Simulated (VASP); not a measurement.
All values below come from optB86b-vdW, VASP's PBE PAW potentials (set 64) (plane waves; VASP 6.6.1).

The input files of a VASP run:

### INCAR
```
AGGAC=0.0
ALGO=Normal
ISIF=2   ! forces and stress, cell fixed
NELM=100   ! most electronic steps
PREC=Accurate
LORBIT=11   ! lm-projected
ISMEAR=-5
NEDOS=601   ! DOS grid
LWAVE=.FALSE.
EDIFF=1E-7   ! SCF stop (eV)
GGA=MK
LCHARG=.TRUE.
PARAM2=1.0
ENCUT=520
LASPH=.TRUE.
LEFG=.TRUE.
PARAM1=0.1234
SYSTEM=CdF2
LMAXMIX=4
LUSE_VDW=.TRUE.
LREAL=.FALSE.   ! projection in real space or not
```

POSCAR:
```
CdF2
1
    0.0000000000     2.7151323048     2.7151323048
    2.7151323048     0.0000000000     2.7151323048
    2.7151323048     2.7151323048     0.0000000000
Cd F
1 2
Direct
  0.0000000000   0.0000000000   0.0000000000
  0.2500000000   0.2500000000   0.2500000000
  0.7500000000   0.7500000000   0.7500000000
```

KPOINTS:
```
Automatic mesh
0
Gamma
8 8 8
0 0 0
```

POTCAR, in this order: Cd F (PBE.64 set). Program: vasp_std.

The resulting files:

File OSZICAR:
```
       N       E                     dE             d eps       ncg     rms          rms(c)
DAV:   1     0.205424393904E+03    0.20542E+03   -0.15914E+04  1026   0.155E+03
DAV:   2     0.260615141419E+01   -0.20282E+03   -0.19814E+03  1119   0.380E+02
DAV:   3    -0.567220020812E+01   -0.82784E+01   -0.82613E+01  1037   0.868E+01
DAV:   4    -0.571297590923E+01   -0.40776E-01   -0.40768E-01  1153   0.610E+00
DAV:   5    -0.571311981161E+01   -0.14390E-03   -0.14390E-03  1054   0.320E-01    0.993E+00
DAV:   6    -0.399895874133E+01    0.17142E+01   -0.52078E+00  1286   0.444E+01    0.725E+00
DAV:   7    -0.403473069380E+01   -0.35772E-01   -0.83646E-01   987   0.966E+00    0.424E+00
DAV:   8    -0.402529088069E+01    0.94398E-02   -0.16940E-01  1038   0.419E+00    0.739E-01
DAV:   9    -0.401570679537E+01    0.95841E-02   -0.41440E-02  1224   0.249E+00    0.102E-01
DAV:  10    -0.401618275263E+01   -0.47596E-03   -0.33002E-03   991   0.727E-01    0.114E-01
DAV:  11    -0.401624592748E+01   -0.63175E-04   -0.15612E-04  1056   0.170E-01    0.468E-02
DAV:  12    -0.401626871965E+01   -0.22792E-04   -0.83304E-05   988   0.893E-02    0.174E-02
DAV:  13    -0.401626953498E+01   -0.81533E-06   -0.28760E-06  1105   0.152E-02    0.739E-03
DAV:  14    -0.401626943726E+01    0.97720E-07   -0.83873E-07   993   0.161E-02
   1 F= -.40162694E+01 E0= -.40162694E+01  d E =0.000000E+00
```

File OUTCAR:
```
------------------------ aborting loop because EDIFF is reached ----------------------------------------
  FORCE on cell =-STRESS in cart. coord.  units (eV):
  Direction    XX          YY          ZZ          XY          YZ          ZX
  --------------------------------------------------------------------------------------
  Total        0.0207746      0.0207746      0.0207746     -0.0000000     -0.0000000     -0.0000000
  in kB        0.8314585      0.8314585      0.8314585     -0.0000000     -0.0000000     -0.0000000
  external PRESSURE =       0.8314585 kB  Pullay stress =       0.0000000 kB
  volume of cell :       40.03
      direct lattice vectors                 reciprocal lattice vectors
     0.000000000  2.715132305  2.715132305    -0.184153089  0.184153089  0.184153089
     2.715132305  0.000000000  2.715132305     0.184153089 -0.184153089  0.184153089
     2.715132305  2.715132305  0.000000000     0.184153089  0.184153089 -0.184153089
 POSITION                                       TOTAL-FORCE (eV/Angst)
 -----------------------------------------------------------------------------------
      0.00000      0.00000      0.00000        -0.000000     -0.000000     -0.000000
      1.35757      1.35757      1.35757         0.000000      0.000000      0.000000
      4.07270      4.07270      4.07270        -0.000000     -0.000000     -0.000000
 -----------------------------------------------------------------------------------
    total drift:                                0.000000     -0.000000      0.000000
  FREE ENERGIE OF THE ION-ELECTRON SYSTEM (eV)
  ---------------------------------------------------
  free  energy   TOTEN  =        -4.0162694373 eV

  energy  without entropy=       -4.0162694373  energy(sigma->0) =       -4.01626944

 total charge

# of ion       s       p       d       tot
------------------------------------------
    1        0.228   0.188   9.685  10.101
    2        1.735   4.331   0.000   6.066
    3        1.735   4.331   0.000   6.066
--------------------------------------------------
tot          3.698   8.850   9.685  22.232

 Electric field gradients after diagonalization (V/A^2)
 (convention: |V_zz| > |V_xx| > |V_yy|)
----------------------------------------------------------------------
 ion       V_xx      V_yy      V_zz     asymmetry (V_yy - V_xx)/ V_zz
----------------------------------------------------------------------
   1      -0.002    -0.002     0.004       0.000
   2       0.003     0.003    -0.005       0.000
   3       0.003     0.003    -0.005       0.000
```
(Selected blocks of OUTCAR.)

**OUTCAR**
```
 val. band max:       -1.6525932405   @ k =  -0.2500   0.5000   0.2500

 cond. band min:       1.2890831010   @ k =   0.0000   0.0000   0.0000


 Fermi energy:        -1.6485774871

 k-point     1 :       0.0000    0.0000    0.0000
  band No.  band energies     occupation
      1     -22.2158      2.00000
      2     -21.1609      2.00000
      3      -7.1792      2.00000
      4      -7.1792      2.00000
      5      -7.1792      2.00000
      6      -6.0680      2.00000
      7      -6.0680      2.00000
      8      -2.5709      2.00000
      9      -2.5709      2.00000
     10      -2.5709      2.00000
     11      -2.1720      2.00000
     12      -2.1720      2.00000
     13      -2.1720      2.00000
     14       1.2891      0.00000
     15      10.8580      0.00000
     16      10.8580      0.00000
     17      10.8580      0.00000

 k-point     2 :       0.1250    0.0000    0.0000
  band No.  band energies     occupation
      1     -22.1687      2.00000
      2     -21.2024      2.00000
      3      -7.1237      2.00000
      4      -7.1237      2.00000
      5      -7.0227      2.00000
      6      -6.0841      2.00000
      7      -6.0841      2.00000
      8      -3.0450      2.00000
      9      -2.6796      2.00000
     10      -2.6796      2.00000
     11      -2.2665      2.00000
     12      -2.1538      2.00000
     13      -2.1538      2.00000
     14       1.8628      0.00000
     15      10.1345      0.00000
     16      11.0805      0.00000
     17      11.0805      0.00000

 k-point     3 :       0.2500    0.0000    0.0000
  band No.  band energies     occupation
      1     -22.0400      2.00000
      2     -21.3169      2.00000
      3      -6.9967      2.00000
      4      -6.9967      2.00000
      5      -6.6044      2.00000
      6      -6.0965      2.00000
      7      -6.0965      2.00000
      8      -3.7603      2.00000
      9      -2.9566      2.00000
     10      -2.9566      2.00000
     11      -2.7626      2.00000
...
```

The compound is CdF2 in the fluorite structure. It was relaxed first. Both sites have cubic symmetry, so the electric field gradients are zero, and the few thousandths of a V/Å² printed for them are numerical noise.
